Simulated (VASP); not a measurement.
Computed with PBE GGA, VASP's PBE PAW potentials (set 64) (plane waves; VASP).

A VASP calculation is set up with these files.

File POSCAR:
```
Tc
2.7038550
  0.5075945617  -0.8615961226   0.0000000000
  0.5075945617   0.8615961226   0.0000000000
  0.0000000000   0.0000000000   1.5938255487
Tc
2
Cartesian
  0.5075945617   0.2871992819   0.3984563872
  0.5075945617  -0.2871992819   1.1953691616
```

### KPOINTS
```
Automatic mesh
0
Gamma
  14 14 8
0 0 0
```

**INCAR**
```
# general
SYSTEM  = Tc
PREC    = Accurate
ENCUT   = 480
LREAL   = .FALSE.
LASPH   = .TRUE.

# electronic loop
EDIFF   = 1E-7
NELM    = 100
ALGO    = Normal
LMAXMIX = 4

# smearing
ISMEAR  = 1
SIGMA   = 0.1

# functional
GGA     = PE

# ions
ISIF    = 2

# output
LWAVE   = .FALSE.
LCHARG  = .FALSE.
```

POTCAR, in this order: Tc_pv (PBE.64 set). Program: vasp_std.

Q: Predict the energy per atom (σ→0), pressure, largest force, band gap (on the k-mesh).

A: 
```json
{
  "energy per atom (σ→0)": "-10.318 eV/atom",
  "band gap (on the k-mesh)": "none (metal, semimetal or under 0.01 eV)",
  "pressure": "14.50 GPa",
  "largest_force": "0.094 eV/Å"
}
```

**OSZICAR**
```
...
DAV:   7    -0.206454714644E+02    0.15851E+00   -0.60105E-01 10962   0.715E+00    0.973E-01
DAV:   8    -0.206358417390E+02    0.96297E-02   -0.12531E-02  9944   0.123E+00    0.201E-01
DAV:   9    -0.206359453795E+02   -0.10364E-03   -0.30107E-04 11290   0.155E-01    0.198E-02
DAV:  10    -0.206359389703E+02    0.64091E-05   -0.10113E-05 10229   0.298E-02    0.725E-03
DAV:  11    -0.206359383195E+02    0.65081E-06   -0.42349E-07  9437   0.755E-03    0.172E-03
DAV:  12    -0.206359372759E+02    0.10436E-05   -0.98441E-08  5114   0.278E-03    0.271E-04
DAV:  13    -0.206359372499E+02    0.25992E-07   -0.10697E-08  4898   0.990E-04
   1 F= -.20635937E+02 E0= -.20635733E+02  d E =-.613348E-03
```

The compound is Tc in the hcp structure. This cell was strained or had an atom moved on purpose.
